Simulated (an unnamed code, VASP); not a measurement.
# SnSe in two plane-wave programs, part 2 of 2

One calculation is typed for both programs; each brings its own data sets and cutoff. How far apart do they land? The cell is generated by rule, not measured, and may not be a known phase. The cell is taken from a series of runs on this material, whose earlier steps may have relaxed or scaled it; both programs get it as it stands.

VASP 6.6.1 and the unnamed code.

So far: Starting point; VASP: zone-centre phonons, PBEsol.

The structure was built from a prototype and need not be the compound's stable phase.

### 3. The unnamed code: zone-centre phonons, PBEsol

Level of this step: the unnamed code beside VASP: Kohn-Sham DFT, plane waves, PBEsol (unnamed code).

The unnamed code runs on its default PAW (the set named soft_2) files.

The same cell, functional, mesh and smearing now go to the unnamed code, which takes its cutoff from its data sets.

The input, input.yaml:

```yaml
crystal:
  lattice:
    - [4.0504713897, 0.0, 0.0]
    - [-2.0252356948, 3.5078111208, 0.0]
    - [0.0, 0.0, 7.4834768868]
  atoms:
    - { symbol: Sn, position: [0.0, 0.0, 0.5] }
    - { symbol: Sn, position: [0.0, 0.0, 0.0] }
    - { symbol: Se, position: [0.3333333333, 0.6666666667, 0.75] }
    - { symbol: Se, position: [0.6666666667, 0.3333333333, 0.25] }
kpoints:
  mp_grid: { grid: [12, 12, 6] }
hamiltonian:
  xc: pbesol
scf:
  occupations: { method: methfessel_paxton, width: 0.15 }
output:
  eigenvalues: true
phonons:
  method: dfpt
```

Launch:

```sh
dft run input.yaml --threads 4 --pin off --max-ram 7168MiB --backend cpu --events-out ev --progress --plain --runs-dir out
```

Numbers of over 12 decimals in the logs are rounded to 6 here.

Log:

```text
Engine: dft, aarch64-unknown-linux-gnu
Pseudopotentials: kind: paw
Pseudopotential: Sn, paw, valence charge 14, recommended cutoff 420 eV (normal), Sn.paw
Pseudopotential: Se, paw, valence charge 16, recommended cutoff 420 eV (normal), Se.paw
Functional definition: PBEsol
  exchange = pbesol_x
  correlation = pbesol_c
Crystal: 4 atoms, lattice volume = 106.327 Å³
Basis set: ecut = 420 eV, 2065 PW (Γ), exchange–correlation on 60×60×108 points (8 copies of the dense FFT grid, shifted against one another)
Bands: 36, of which v1, the nominal top of the filled ones, is band 30 counted from 1 (29 counted from 0)
Symmetry: 24 space group operations
k-points: 242 of 864 (irreducible under 2 space group operations, time reversal used)
Non-local potential: Sn, projectors of the file, l = 0: 2, l = 1: 2, l = 2: 2, l = 3: 2
Non-local potential: Se, projectors of the file, l = 0: 2, l = 1: 2, l = 2: 3, l = 3: 1
PAW form: soft (Blöchl's): semilocal exchange-correlation on the pseudo side does not see the compensation charge
PAW frozen core: Sn, regenerated for the run's functional, and the local potential with it (the file was generated under x = pbe(κ = 0.804, μ = 0.219515), c = pbe(β = 0.066725))
PAW frozen core: Se, regenerated for the run's functional, and the local potential with it (the file was generated under x = pbe(κ = 0.804, μ = 0.219515), c = pbe(β = 0.066725))
PAW one-centre angular grid: Sn, 590 points (default); XC on 64 Gauss nodes
PAW one-centre angular grid: Se, 590 points (default); XC on 64 Gauss nodes
Initial density: superposition of atomic densities (neutral atoms: chi_scale 0, normalization atom), corrected by the library's trained network
Initial wavefunctions: pseudopotential atomic-orbital guess
Functional: x = pbesol(κ = 0.804, μ = 0.123457), c = pbesol(β = 0.046)
SCF iter   1: F=—  HF=-22749.447382 eV  |F-HF|=—  |Δ(HF+E_count)|=         —  Δρ=2.80e-3  dr2=9.75e-3  ethr=1.77e-3  ⟨swp⟩=6.8  Hψ=34905  notcnv=0
preconditioner: auto → LDOS  [metal: Δε(μ)=0.033 eV  Ē_g=16.491 eV  σ=0.150 eV  W_gap=0.18  n_scr=34 (ndim 8)  ℏωp=22.8 eV  f_vac=0.016  D(μ)=1.05/eV (n_scr^D=2)  β→1.0]
SCF iter   2: F=—  HF=-22749.443776 eV  |F-HF|=—  |Δ(HF+E_count)|=   3.61e-3  S|Δr|=    0.00e0  Δρ=1.47e-3  dr2=2.84e-3  ethr=1.62e-5  ⟨swp⟩=2.0  Hψ=17921  notcnv=0
SCF iter   3: F=—  HF=-22749.442350 eV  |F-HF|=—  |Δ(HF+E_count)|=   1.43e-3  S|Δr|=    0.00e0  Δρ=1.99e-4  dr2=3.90e-5  ethr=4.74e-6  ⟨swp⟩=2.0  Hψ=15695  notcnv=0
SCF iter   4: F=—  HF=-22749.442326 eV  |F-HF|=—  |Δ(HF+E_count)|=   2.42e-5  S|Δr|=    0.00e0  Δρ=3.37e-5  dr2=6.79e-7  ethr=6.50e-8  ⟨swp⟩=2.0  Hψ=15697  notcnv=0
SCF iter   5: F=—  HF=-22749.442324 eV  |F-HF|=—  |Δ(HF+E_count)|=   1.25e-6  S|Δr|=    0.00e0  Δρ=1.10e-5  dr2=9.59e-8  ethr=1.13e-9  ⟨swp⟩=2.0  Hψ=15708  notcnv=0
SCF iter   6: F=—  HF=-22749.442324 eV  |F-HF|=—  |Δ(HF+E_count)|=   4.93e-8  S|Δr|=    0.00e0  Δρ=2.64e-6  dr2=4.88e-9  ethr=1.60e-10  ⟨swp⟩=2.0  Hψ=15693  notcnv=0
SCF iter   7: F=—  HF=-22749.442324 eV  |F-HF|=—  |Δ(HF+E_count)|=   4.46e-9  S|Δr|=    0.00e0  Δρ=4.48e-7  dr2=1.48e-10  ethr=8.13e-12  ⟨swp⟩=2.0  Hψ=15735  notcnv=0
SCF iter   8: F=-22749.442324 eV  HF=-22749.442324 eV  |F-HF|=7.28e-12  |Δ(HF+E_count)|=  3.64e-11  S|Δr|=    0.00e0  Δρ=4.09e-8  dr2=1.53e-12  ethr=1.00e-12  ⟨swp⟩=9.7  Hψ=47099  notcnv=0
SCF 1 converged in 8 iterations: F = -22749.442324 eV  dr2 = 1.53e-12
  greatest PAW one-centre occupation: 1.000 electrons in one spin orbital (limit 2), on the Se atom at site 3 (counted from 0), in its partial waves of l = 2
DFPT response loops at Γ: preconditioner auto → Kerker (q_TF=auto, 2.480 Å⁻¹) (partly filled bands, converged f_vac=0.016); β = 1.00, the filter's whole step (`scf.mixing.beta` (0.50) is not read by the response loops under this deck's `scf.mixing.preconditioner`; to damp them name `kerker` or `kerker_dos`, under which they read `scf.mixing.beta`, and type it under 1.00, their step now; both keys bind the ground state too); Broyden in place of MSR1
SCF converged after 8 iterations
Stability not checked: this state was not tested for a lower state beside it, because cold or Methfessel-Paxton smearing, or corrected tetrahedra, fill the levels in a way that the test cannot read (fill_not_monotonic; see scf.lower_state_search)
Free energy (F): -22749.442324 eV
Harris-Foulkes:  -22749.442324 eV  (|F-HF|=7.28e-12)
Internal energy: -22749.441659 eV  (E = F + TS)
E sigma→0 (E₀):  -22749.442158 eV
Entropy (-TS):   -0.000665 eV (-0.166 meV/atom)
Fermi energy:    9.568739 eV
--- Per-component energies (eV) ---
  E_band       = -941.432755
  E_kinetic    = 608.109097
  E_local      = -6585.759119  (includes V_loc(G=0)·N_el)
  E_nonlocal   = -1247.294397
  E_hartree    = 3468.504490
  E_xc         = -967.199316
  E_vxc        = -391.802846  (∫ρ·V_xc dr)
  E_paw        = -11858.371265  (= ΣΔE_a)
  E_vpaw       = -261.693260  (= ΣTr[D̂ρ^β])
  E_aug_tail   = -0.001238  (compensation charges beyond the density's cutoff)
  E_ewald      = -6170.016490
  E_core_change = 2.586580  (= ΣΔE_core)
  E_smearing   = -0.000665  (= −TS)
  E_closure    = -0.000000  (closes the sum)
  Σ components = -22749.442324   (vs F -22749.442324, Δ=0.00e0)
--- Band table (eV; the first three rows and the last of 242) ---
  k-point 0: bands = [... 26 lower, 7.4003, 7.7394, 7.7394, 9.4440, 10.8108, 12.2960, 12.2960, 12.3207, ... 2 higher]
  k-point 1: bands = [... 26 lower, 7.4240, 7.7182, 7.7182, 9.2135, 11.0265, 12.2627, 12.2627, 12.2770, ... 2 higher]
  k-point 2: bands = [... 26 lower, 7.4884, 7.6589, 7.6589, 8.7056, 11.4939, 12.1970, 12.1970, 12.1981, ... 2 higher]
  k-point 241: bands = [... 26 lower, 6.1841, 6.1841, 7.9041, 7.9041, 9.8582, 9.8582, 12.7635, 12.7635, ... 2 higher]
--- Phonons (Γ-DFPT): 4 representative perturbations + reference, on 242 of 864 k-points (Σ response iterations 12) ---
  k mesh reduced under 2 symmetry operations, with k and −k counted as one. Each operation leaves every solved perturbation unchanged. A smaller set is not used because it would not reduce the number of displacements times k-points to solve
  ASR residual: 5.562e-5 → 0.000e0 eV/Å²; symmetrization residual: 6.165e-5 eV/Å²
  ASR residual per site (eV/Å²): 1.01e-5 1.01e-5 5.56e-5 5.56e-5
  Γ frequencies (cm⁻¹): -47.28 0.00 0.00 0.00 51.38 51.38 83.77 83.77 106.03 106.03 134.57 149.03
  non-analytic LO–TO correction: not included (Born effective charges unavailable; polar crystals: no LO–TO splitting at Γ)
```

The job ended after 1.8 min (4 threads of Arm Neoverse V2, shared host).

The column dr2 measures how far the density is from self-consistency, as an energy; F and HF (Harris–Foulkes) agree once it is small.

### 4. Differences

Known differences besides the PAW data sets themselves: the data sets differ in valence electrons: 60 a cell in the unnamed code, 40 in VASP; the data sets hold 60 valence electrons in the unnamed code (default PAW (the set named soft_2) files) and 40 in VASP; the cutoff is 420 eV in the unnamed code and 500 eV in VASP; the unnamed code makes its cores anew for this functional, VASP keeps those of its PBE data sets. Total energies have different zeros and are not compared.

The two programs side by side:

```
           quantity  unnamed  VASP  difference
      mode 1 (cm⁻¹)   -47.3  -44.0        -3.3
 mode 5 to 6 (cm⁻¹)    51.4   51.9     -0.91 %
 mode 7 to 8 (cm⁻¹)    83.8   85.0     -1.41 %
mode 9 to 10 (cm⁻¹)   106.0  106.4     -0.36 %
     mode 11 (cm⁻¹)   134.6  134.9     -0.22 %
     mode 12 (cm⁻¹)   149.0  149.6     -0.38 %
```

### 5. Outcome

| Item | Value |
| --- | --- |
| difference in mode 1 (zone-centre phonons, PBEsol) | -3.3 cm⁻¹ |
| difference in mode 7 to 8 (zone-centre phonons, PBEsol) | -1.4 % |

**Reading.** The difference in mode 1 is -3.3 cm⁻¹ (zone-centre phonons, PBEsol). Among the rows given in per cent, the largest difference of the zone-centre phonons, PBEsol pair is in mode 7 to 8, -1.4 %. Differences of this kind measure data sets and numerical settings, not the functional's error against experiment.

[Lines on the potential files, build, host, timing and source positions are cut from VASP's logs without a mark.]

[Logs are printed without paths, hosts, clocks, repeated set-up lines and the standing remarks that a program may print on its own settings, such as how far it seeks lower states.]

[Hosts, paths, dates, database ids (printed as entryN), source tags and the programs' standing remarks are cut or masked in the printed files.]
